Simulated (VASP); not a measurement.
All values below come from LDA (Ceperley-Alder, Perdew-Zunger), VASP's LDA PAW potentials (set 64) (plane waves; VASP). For the first row: Numerical set-up: 520 eV cut-off, 8×8×8 Γ-centred mesh, Gaussian smearing of 0.050 eV, potentials Li_sv Se.

| system | energy (eV/atom) |
|---|---|
| Li2Se (antifluorite) | -4.0602 |
| Li atom | -0.2356 |
| Se atom | -0.5965 |

Atoms are spin-polarised in a large box without symmetry, with the spin fixed by Hund's rule, and may not be in the lowest state of each functional; no zero-point energy is added.

Q: What is the cohesive energy per atom of Li₂Se?

A: The references average (2×(-0.2356) + 1×(-0.5965))/3 = -0.3559 eV, so the cohesive energy is -0.3559 − (-4.0602) = 3.704 eV/atom.
